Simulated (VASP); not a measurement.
These are PBE GGA, VASP's PBE PAW potentials (set 64) (plane waves; VASP) values and carry that method's errors.

Input for VASP

### KPOINTS
```
Automatic mesh
0
Gamma
1 1 1
0 0 0
```

### POSCAR
```
Al36N35
1
    4.6932676572    -8.1289780179     0.0000000000
    4.6932676572     8.1289780179     0.0000000000
    0.0000000000     0.0000000000    10.0192026156
Al N
36 35
Direct
  0.2222220000   0.1111110000   0.2500000000
  0.1111110000   0.2222220000   0.0000000000
  0.2222220000   0.1111110000   0.7500000000
  0.1111110000   0.2222220000   0.5000000000
  0.2222220000   0.4444440000   0.2500000000
  0.1111110000   0.5555560000   0.0000000000
  0.2222220000   0.4444440000   0.7500000000
  0.1111110000   0.5555560000   0.5000000000
  0.2222220000   0.7777780000   0.2500000000
  0.1111110000   0.8888890000   0.0000000000
  0.2222220000   0.7777780000   0.7500000000
  0.1111110000   0.8888890000   0.5000000000
  0.5555560000   0.1111110000   0.2500000000
  0.4444440000   0.2222220000   0.0000000000
  0.5555560000   0.1111110000   0.7500000000
  0.4421210000   0.2199670000   0.4967400000
  0.5545620000   0.4382530000   0.2461940000
  0.4444440000   0.5555560000   0.0000000000
  0.5566040000   0.4473730000   0.7451410000
  0.4394290000   0.5499830000   0.5036110000
  0.5555560000   0.7777780000   0.2500000000
  0.4444440000   0.8888890000   0.0000000000
  0.5555560000   0.7777780000   0.7500000000
  0.4444440000   0.8888890000   0.5000000000
  0.8888890000   0.1111110000   0.2500000000
  0.7777780000   0.2222220000   0.0000000000
  0.8888890000   0.1111110000   0.7500000000
  0.7777780000   0.2222220000   0.5000000000
  0.8888890000   0.4444440000   0.2500000000
  0.7777780000   0.5555560000   0.0000000000
  0.8888890000   0.4444440000   0.7500000000
  0.7759910000   0.5536610000   0.5039810000
  0.8888890000   0.7777780000   0.2500000000
  0.7777780000   0.8888890000   0.0000000000
  0.8888890000   0.7777780000   0.7500000000
  0.7777780000   0.8888890000   0.5000000000
  0.2239540000   0.1172040000   0.4367780000
  0.1111110000   0.2222220000   0.1910000000
  0.2222220000   0.1111110000   0.9410000000
  0.1111110000   0.2222220000   0.6910000000
  0.2173680000   0.4446610000   0.4371080000
  0.1111110000   0.5555560000   0.1910000000
  0.2222220000   0.4444440000   0.9410000000
  0.1111110000   0.5555560000   0.6910000000
  0.2222220000   0.7777780000   0.4410000000
  0.1111110000   0.8888890000   0.1910000000
  0.2222220000   0.7777780000   0.9410000000
  0.1111110000   0.8888890000   0.6910000000
  0.5575100000   0.1174250000   0.4372910000
  0.4426550000   0.2156580000   0.1906660000
  0.5555560000   0.1111110000   0.9410000000
  0.4463840000   0.2262090000   0.6916480000
  0.4453200000   0.5515620000   0.1958370000
  0.5555560000   0.4444440000   0.9410000000
  0.4493390000   0.5551030000   0.6909750000
  0.5617150000   0.7803780000   0.4381830000
  0.4444440000   0.8888890000   0.1910000000
  0.5555560000   0.7777780000   0.9410000000
  0.4444440000   0.8888890000   0.6910000000
  0.8888890000   0.1111110000   0.4410000000
  0.7777780000   0.2222220000   0.1910000000
  0.8888890000   0.1111110000   0.9410000000
  0.7777780000   0.2222220000   0.6910000000
  0.8895710000   0.4393960000   0.4370230000
  0.7844050000   0.5568580000   0.1910900000
  0.8888890000   0.4444440000   0.9410000000
  0.7727460000   0.5508720000   0.6944880000
  0.8843200000   0.7746390000   0.4412720000
  0.7777780000   0.8888890000   0.1910000000
  0.8888890000   0.7777780000   0.9410000000
  0.7777780000   0.8888890000   0.6910000000
```

### INCAR
```
ALGO  =  Fast
EDIFF  =  1E-5
EDIFFG  =  -0.03
ENCUT  =  400
GGA  =  PE
IBRION  =  2
ISIF  =  2
ISMEAR  =  0
ISPIN  =  2
ISYM  =  0
LASPH  =  .True.
LCHARG  =  .False.
LORBIT  =  10
LREAL  =  Auto
LWAVE  =  .True.
MAGMOM  =  71*0.0423
NELECT  =  281.0
NELM  =  100
NELMIN  =  4
NSW  =  60
NUPDOWN  =  3
PREC  =  Normal
SIGMA  =  0.05
SYSTEM  =  Al36N35
```

POTCAR, in this order: Al N (PBE.64 set). Program: vasp_gam.

What VASP printed:

OSZICAR:
```
...
RMM:   5    -0.531504887641E+03   -0.50941E-04   -0.45954E-04   759   0.422E-02    0.315E-02
RMM:   6    -0.531504889632E+03   -0.19912E-05   -0.81549E-05   609   0.180E-02
  12 F= -.53150489E+03 E0= -.53150482E+03  d E =-.918195E-02  mag=     3.0000
       N       E                     dE             d eps       ncg     rms          rms(c)
DAV:   1    -0.531505195362E+03   -0.30772E-03   -0.32961E-01   776   0.149E+00    0.978E-02
RMM:   2    -0.531505574624E+03   -0.37926E-03   -0.50300E-03   712   0.162E-01    0.529E-02
RMM:   3    -0.531505552662E+03    0.21962E-04   -0.68348E-04   713   0.600E-02    0.326E-02
RMM:   4    -0.531505569540E+03   -0.16878E-04   -0.20021E-04   708   0.293E-02    0.178E-02
RMM:   5    -0.531505573963E+03   -0.44227E-05   -0.43814E-05   522   0.132E-02
  13 F= -.53150557E+03 E0= -.53150551E+03  d E =-.986628E-02  mag=     3.0000
       N       E                     dE             d eps       ncg     rms          rms(c)
DAV:   1    -0.531510125315E+03   -0.45558E-02   -0.29097E+00   712   0.438E+00    0.304E-01
RMM:   2    -0.531513919801E+03   -0.37945E-02   -0.46240E-02   712   0.488E-01    0.164E-01
RMM:   3    -0.531513767652E+03    0.15215E-03   -0.59968E-03   713   0.178E-01    0.982E-02
RMM:   4    -0.531513967968E+03   -0.20032E-03   -0.16798E-03   717   0.867E-02    0.502E-02
RMM:   5    -0.531514010219E+03   -0.42251E-04   -0.36562E-04   753   0.391E-02    0.297E-02
RMM:   6    -0.531514014430E+03   -0.42108E-05   -0.65107E-05   583   0.169E-02
  14 F= -.53151401E+03 E0= -.53151394E+03  d E =-.844047E-02  mag=     3.0000
       N       E                     dE             d eps       ncg     rms          rms(c)
DAV:   1    -0.531514352564E+03   -0.34235E-03   -0.74431E-01   712   0.221E+00    0.150E-01
RMM:   2    -0.531515291771E+03   -0.93921E-03   -0.11713E-02   712   0.246E-01    0.806E-02
RMM:   3    -0.531515270698E+03    0.21073E-04   -0.15074E-03   713   0.898E-02    0.489E-02
RMM:   4    -0.531515311280E+03   -0.40582E-04   -0.41040E-04   716   0.434E-02    0.258E-02
RMM:   5    -0.531515320915E+03   -0.96355E-05   -0.90683E-05   652   0.194E-02
  15 F= -.53151532E+03 E0= -.53151525E+03  d E =-.974695E-02  mag=     3.0000
       N       E                     dE             d eps       ncg     rms          rms(c)
DAV:   1    -0.531519103357E+03   -0.37921E-02   -0.29453E+00   712   0.440E+00    0.290E-01
RMM:   2    -0.531522621205E+03   -0.35178E-02   -0.44232E-02   712   0.476E-01    0.150E-01
RMM:   3    -0.531522514115E+03    0.10709E-03   -0.56819E-03   714   0.173E-01    0.911E-02
RMM:   4    -0.531522621380E+03   -0.10727E-03   -0.15575E-03   715   0.835E-02    0.476E-02
RMM:   5    -0.531522653124E+03   -0.31744E-04   -0.35775E-04   758   0.379E-02    0.283E-02
RMM:   6    -0.531522658030E+03   -0.49058E-05   -0.56828E-05   555   0.155E-02
  16 F= -.53152266E+03 E0= -.53152259E+03  d E =-.733711E-02  mag=     3.0000
       N       E                     dE             d eps       ncg     rms          rms(c)
DAV:   1    -0.531522835392E+03   -0.18227E-03   -0.10855E+00   728   0.267E+00    0.173E-01
RMM:   2    -0.531524098626E+03   -0.12632E-02   -0.16171E-02   712   0.288E-01    0.889E-02
RMM:   3    -0.531524074239E+03    0.24388E-04   -0.20520E-03   713   0.105E-01    0.543E-02
RMM:   4    -0.531524101378E+03   -0.27139E-04   -0.55947E-04   716   0.502E-02    0.291E-02
RMM:   5    -0.531524112455E+03   -0.11077E-04   -0.12847E-04   716   0.225E-02    0.173E-02
RMM:   6    -0.531524113909E+03   -0.14541E-05   -0.17487E-05   454   0.906E-03
  17 F= -.53152411E+03 E0= -.53152405E+03  d E =-.879299E-02  mag=     3.0000
       N       E                     dE             d eps       ncg     rms          rms(c)
DAV:   1    -0.531527236701E+03   -0.31242E-02   -0.25168E+00   712   0.408E+00    0.256E-01
RMM:   2    -0.531530094809E+03   -0.28581E-02   -0.37561E-02   712   0.439E-01    0.129E-01
RMM:   3    -0.531530075680E+03    0.19129E-04   -0.45790E-03   714   0.156E-01    0.800E-02
RMM:   4    -0.531530063729E+03    0.11951E-04   -0.12138E-03   713   0.753E-02    0.391E-02
RMM:   5    -0.531530094234E+03   -0.30505E-04   -0.28193E-04   780   0.330E-02    0.243E-02
RMM:   6    -0.531530097068E+03   -0.28339E-05   -0.33417E-05   494   0.131E-02
  18 F= -.53153010E+03 E0= -.53153003E+03  d E =-.598316E-02  mag=     3.0000
       N       E                     dE             d eps       ncg     rms          rms(c)
DAV:   1    -0.531530225313E+03   -0.13108E-03   -0.43713E-01   752   0.170E+00    0.106E-01
RMM:   2    -0.531530720243E+03   -0.49493E-03   -0.65305E-03   712   0.183E-01    0.536E-02
RMM:   3    -0.531530720021E+03    0.22202E-06   -0.80300E-04   714   0.655E-02    0.336E-02
RMM:   4    -0.531530718325E+03    0.16954E-05   -0.21209E-04   711   0.315E-02    0.170E-02
RMM:   5    -0.531530723284E+03   -0.49589E-05   -0.46699E-05   540   0.138E-02
  19 F= -.53153072E+03 E0= -.53153066E+03  d E =-.660938E-02  mag=     3.0000
       N       E                     dE             d eps       ncg     rms          rms(c)
DAV:   1    -0.531532410680E+03   -0.16924E-02   -0.12756E+00   712   0.294E+00    0.182E-01
RMM:   2    -0.531533874467E+03   -0.14638E-02   -0.19255E-02   712   0.321E-01    0.931E-02
RMM:   3    -0.531533875423E+03   -0.95652E-06   -0.23976E-03   715   0.115E-01    0.586E-02
RMM:   4    -0.531533856436E+03    0.18987E-04   -0.65053E-04   713   0.552E-02    0.279E-02
RMM:   5    -0.531533873360E+03   -0.16924E-04   -0.14845E-04   742   0.242E-02    0.181E-02
RMM:   6    -0.531533875158E+03   -0.17981E-05   -0.17186E-05   444   0.963E-03
  20 F= -.53153388E+03 E0= -.53153382E+03  d E =-.315187E-02  mag=     3.0000
       N       E                     dE             d eps       ncg     rms          rms(c)
DAV:   1    -0.531533920666E+03   -0.47306E-04   -0.46936E-02   808   0.563E-01    0.348E-02
RMM:   2    -0.531533974729E+03   -0.54064E-04   -0.71312E-04   712   0.616E-02    0.180E-02
RMM:   3    -0.531533975569E+03   -0.83922E-06   -0.91438E-05   653   0.223E-02    0.116E-02
RMM:   4    -0.531533975157E+03    0.41111E-06   -0.22620E-05   460   0.104E-02
  21 F= -.53153398E+03 E0= -.53153392E+03  d E =-.325187E-02  mag=     3.0000
       N       E                     dE             d eps       ncg     rms          rms(c)
DAV:   1    -0.531534811193E+03   -0.83562E-03   -0.66290E-01   720   0.212E+00    0.133E-01
RMM:   2    -0.531535586410E+03   -0.77522E-03   -0.10460E-02   712   0.237E-01    0.692E-02
RMM:   3    -0.531535578459E+03    0.79505E-05   -0.12576E-03   714   0.835E-02    0.437E-02
RMM:   4    -0.531535557952E+03    0.20508E-04   -0.36346E-04   713   0.410E-02    0.205E-02
RMM:   5    -0.531535566918E+03   -0.89664E-05   -0.76010E-05   604   0.174E-02
  22 F= -.53153557E+03 E0= -.53153550E+03  d E =-.159176E-02  mag=     3.0000
       N       E                     dE             d eps       ncg     rms          rms(c)
DAV:   1    -0.531535574976E+03   -0.17025E-04   -0.91177E-03   840   0.249E-01    0.167E-02
RMM:   2    -0.531535586805E+03   -0.11829E-04   -0.15286E-04   712   0.291E-02    0.982E-03
RMM:   3    -0.531535587101E+03   -0.29539E-06   -0.20214E-05   453   0.106E-02    0.671E-03
RMM:   4    -0.531535586975E+03    0.12569E-06   -0.50385E-06   415   0.500E-03
  23 F= -.53153559E+03 E0= -.53153552E+03  d E =-.161182E-02  mag=     3.0000
       N       E                     dE             d eps       ncg     rms          rms(c)
DAV:   1    -0.531536012450E+03   -0.42535E-03   -0.40682E-01   716   0.165E+00    0.102E-01
RMM:   2    -0.531536479211E+03   -0.46676E-03   -0.61218E-03   712   0.180E-01    0.520E-02
RMM:   3    -0.531536477224E+03    0.19868E-05   -0.73542E-04   714   0.637E-02    0.326E-02
RMM:   4    -0.531536465027E+03    0.12196E-04   -0.20433E-04   713   0.309E-02    0.168E-02
RMM:   5    -0.531536470146E+03   -0.51183E-05   -0.43525E-05   525   0.133E-02
  24 F= -.53153647E+03 E0= -.53153641E+03  d E =-.883171E-03  mag=     3.0000
```

OUTCAR:
```
------------------------ aborting loop because EDIFF is reached ----------------------------------------
  FORCE on cell =-STRESS in cart. coord.  units (eV):
  Direction    XX          YY          ZZ          XY          YZ          ZX
  --------------------------------------------------------------------------------------
  Total      -23.3901859    -25.1340675    -39.4026278      1.8359380      2.0353211      3.3883235
  in kB      -49.0196074    -52.6743194    -82.5774261      3.8476377      4.2654915      7.1010247
  external PRESSURE =     -61.4237843 kB  Pullay stress =       0.0000000 kB
  volume of cell :      764.49
      direct lattice vectors                 reciprocal lattice vectors
     4.693267657 -8.128978018  0.000000000     0.106535582 -0.061508347  0.000000000
     4.693267657  8.128978018  0.000000000     0.106535582  0.061508347  0.000000000
     0.000000000  0.000000000 10.019202616     0.000000000  0.000000000  0.099808342
  FREE ENERGIE OF THE ION-ELECTRON SYSTEM (eV)
  ---------------------------------------------------
  free  energy   TOTEN  =      -531.5364701455 eV

  energy  without entropy=     -531.5363435966  energy(sigma->0) =     -531.53640687

 total charge

# of ion       s       p       d       tot
------------------------------------------
    1        0.358   0.429   0.000   0.787
    2        0.358   0.429   0.000   0.787
    3        0.358   0.427   0.000   0.785
    4        0.358   0.428   0.000   0.786
    5        0.357   0.424   0.000   0.781
    6        0.358   0.429   0.000   0.787
    7        0.360   0.434   0.000   0.794
    8        0.358   0.417   0.000   0.775
    9        0.358   0.429   0.000   0.788
   10        0.358   0.429   0.000   0.788
   11        0.358   0.427   0.000   0.785
   12        0.360   0.430   0.000   0.790
   13        0.358   0.429   0.000   0.787
   14        0.362   0.439   0.000   0.801
   15        0.358   0.427   0.000   0.786
   16        0.378   0.400   0.000   0.778
   17        0.378   0.414   0.000   0.793
   18        0.357   0.426   0.000   0.784
   19        0.353   0.422   0.000   0.775
   20        0.380   0.402   0.000   0.781
   21        0.357   0.428   0.000   0.785
   22        0.358   0.429   0.000   0.788
   23        0.359   0.432   0.000   0.791
   24        0.361   0.430   0.000   0.791
   25        0.358   0.428   0.000   0.786
   26        0.358   0.429   0.000   0.787
   27        0.359   0.429   0.000   0.788
   28        0.358   0.428   0.000   0.786
   29        0.357   0.424   0.000   0.781
   30        0.357   0.427   0.000   0.784
   31        0.360   0.434   0.000   0.794
   32        0.379   0.401   0.000   0.780
   33        0.357   0.428   0.000   0.785
   34        0.359   0.431   0.000   0.790
   35        0.359   0.432   0.000   0.791
   36        0.356   0.424   0.000   0.780
   37        1.236   2.573   0.000   3.809
   38        1.229   2.581   0.000   3.811
   39        1.230   2.584   0.000   3.814
   40        1.230   2.584   0.000   3.814
   41        1.234   2.551   0.000   3.784
   42        1.230   2.575   0.000   3.805
   43        1.230   2.589   0.000   3.819
   44        1.230   2.584   0.000   3.814
   45        1.230   2.581   0.000   3.811
   46        1.230   2.583   0.000   3.812
   47        1.230   2.577   0.000   3.807
   48        1.230   2.579   0.000   3.809
   49        1.236   2.573   0.000   3.809
   50        1.239   2.589   0.000   3.828
   51        1.230   2.584   0.000   3.814
   52        1.232   2.553   0.000   3.785
   53        1.233   2.573   0.000   3.807
   54        1.229   2.574   0.000   3.803
   55        1.237   2.583   0.000   3.821
   56        1.235   2.574   0.000   3.810
   57        1.230   2.582   0.000   3.812
   58        1.230   2.588   0.000   3.818
   59        1.230   2.579   0.000   3.809
   60        1.230   2.577   0.000   3.807
   61        1.229   2.581   0.000   3.811
   62        1.230   2.581   0.000   3.811
   63        1.230   2.584   0.000   3.814
   64        1.234   2.551   0.000   3.785
   65        1.233   2.574   0.000   3.807
   66        1.230   2.589   0.000   3.819
   67        1.237   2.583   0.000   3.820
   68        1.235   2.574   0.000   3.810
   69        1.230   2.585   0.000   3.815
   70        1.230   2.588   0.000   3.818
   71        1.229   2.580   0.000   3.809
--------------------------------------------------
tot         56.084 105.569   0.000 161.653

 magnetization (x)

# of ion       s       p       d       tot
------------------------------------------
    1       -0.001  -0.001   0.000  -0.001
    2       -0.000   0.000   0.000  -0.000
    3        0.000   0.001   0.000   0.001
    4       -0.001   0.000   0.000  -0.000
    5       -0.001  -0.000   0.000  -0.001
    6       -0.000   0.000   0.000   0.000
    7        0.001   0.002   0.000   0.003
    8        0.003   0.002   0.000   0.005
    9       -0.001  -0.000   0.000  -0.001
   10       -0.000   0.000   0.000  -0.000
...
```
(Selected blocks of OUTCAR.)

### CONTCAR
```
Al36N35
   1.00000000000000
     4.6932676571999998   -8.1289780178999997    0.0000000000000000
     4.6932676571999998    8.1289780178999997    0.0000000000000000
     0.0000000000000000    0.0000000000000000   10.0192026155999994
  Al              N
    36    35
Direct
     0.2200859323535572    0.1077977440137104    0.2462642091238944
     0.1109739828007429    0.2214556019761630    0.9991499593794588
     0.2223223910445137    0.1127882626211732    0.7466768432573162
     0.1117671023005281    0.2229205110266816    0.5000373738913170
     0.2237980596378559    0.4428503460233389    0.2500099669086180
     0.1107743370984211    0.5547270790331318    0.0022141925753361
     0.2194376446696969    0.4442043640713683    0.7528326834239688
     0.1113147130451941    0.5558565086908257    0.5004368250861875
     0.2216325425154358    0.7761086120423951    0.2488916621910744
     0.1113996652195720    0.8887039670984772    0.9989864117828512
     0.2222358363653673    0.7781832096945692    0.7499741216074862
     0.1113182473538440    0.8879943136094774    0.4992477787285930
     0.5552152672456968    0.1078127240056212    0.2462524926505224
     0.4422637587991239    0.2175996639055287    0.9923429574155648
     0.5570063752076895    0.1128469894904884    0.7466711445795368
     0.4383461148106407    0.2094589937816315    0.4939853857840330
     0.5495718980668788    0.4314610605032791    0.2285062597963082
     0.4437338653109483    0.5553317683792754    0.9969811616274522
     0.5572561340467245    0.4482761142086653    0.7478594061699003
     0.4454803792585481    0.5682698484820523    0.5120853534369374
     0.5557170314481649    0.7754609782627262    0.2478219120567023
     0.4440530349343768    0.8887475040323081    0.9989979754311007
     0.5573657450389546    0.7826640172161689    0.7532930185485073
     0.4434405420893262    0.8880534249956811    0.4992315072145215
     0.8891417996776235    0.1107349319320577    0.2493830158120450
     0.7774617879720415    0.2214630438935500    0.9991008399715363
     0.8893385896591763    0.1120933999700100    0.7497280127930954
     0.7782710665571068    0.2228562894081172    0.5000268003747286
     0.8863690387373806    0.4427509340113616    0.2499097087406963
     0.7784809875605766    0.5553342266723706    0.9968538652619661
     0.8910979888017421    0.4441560666428115    0.7527738845374101
     0.7894540083387208    0.5680993748353909    0.5117596662963382
     0.8869936785896440    0.7754048677155514    0.2477729359426157
     0.7782628042770063    0.8897423223415951    0.0008337894927976
     0.8915057898103150    0.7825454210225933    0.7531544444280439
     0.7785591601032921    0.8903251309443915    0.5001878920868393
     0.2196487337961545    0.1095491852400368    0.4394430002255297
     0.1112684504817305    0.2210841101437016    0.1916652415233095
     0.2205399129828548    0.1098359435677295    0.9374766696267994
     0.1112875735125450    0.2236650416135819    0.6912719265784295
     0.2283602592804113    0.4460186917722082    0.4436462038607082
     0.1101694429280573    0.5530050512249008    0.1950380855956967
     0.2206173799394990    0.4435104545753941    0.9435835429000001
     0.1112650211149590    0.5562422281868001    0.6917397621678625
     0.2220035788009312    0.7771437348587877    0.4416211314315329
     0.1090046529108432    0.8852842695534799    0.1911411848740030
     0.2216381243142783    0.7765783194315137    0.9421911449331603
     0.1122326061046232    0.8901336659178896    0.6907039935407727
     0.5570487204581028    0.1095234446014263    0.4394458513522364
     0.4384698932641309    0.2095090373468354    0.1816684178088390
     0.5562207754285617    0.1098592792895358    0.9374318801113807
     0.4468439630963417    0.2271534056189194    0.6839737345665919
     0.4448961399893004    0.5528538794521478    0.1907146290587319
     0.5547492103075368    0.4426928727935615    0.9412902376764267
     0.4424298749064491    0.5591765936717572    0.6996472713263441
     0.5569009884594189    0.7797769864482671    0.4400067036728001
     0.4435326749978664    0.8853065251332779    0.1911663150303775
     0.5564251514570587    0.7788396334491809    0.9435536667642241
     0.4442087698950898    0.8902265460356354    0.6907048505582069
     0.8901608889198540    0.1131468604118981    0.4419452927209984
     0.7772955073249924    0.2209702508282475    0.1916198372789990
     0.8890079117316898    0.1110689749172297    0.9418462696394648
     0.7789322761986565    0.2236411399784424    0.6912467183640705
     0.8845295232688467    0.4458835711721079    0.4435561292564305
     0.7755454701166042    0.5529571180801706    0.1904854001097001
     0.8897086867867602    0.4435053622642928    0.9434949121416003
     0.7828977737865831    0.5589893935885780    0.6993749522276842
     0.8895269981979357    0.7795988741395580    0.4400067069355944
     0.7778861662817298    0.8884712686725244    0.1926085653875647
     0.8891195123910276    0.7788438170143995    0.9433887553854458
     0.7781740858221515    0.8900768524514155    0.6920915569632498
```

At this cut-off the stress carries a Pulay error, which pulls relaxed volumes low. The cell is charged, with a uniform compensating background. The supercell is sampled at Γ alone, which is coarse: total energies, pressure and levels can be off, energies of defects by several tenths of an eV.

The cell is a supercell with a defect, built from AlN (wurtzite): vac_N, charge +2. NUPDOWN = 3 holds it in a high-spin quartet, an excited state: with an odd number of electrons and one left in the vacancy's level, the ground state is expected to be a doublet (NUPDOWN = 1). The energy and the relaxed positions are those of the quartet.
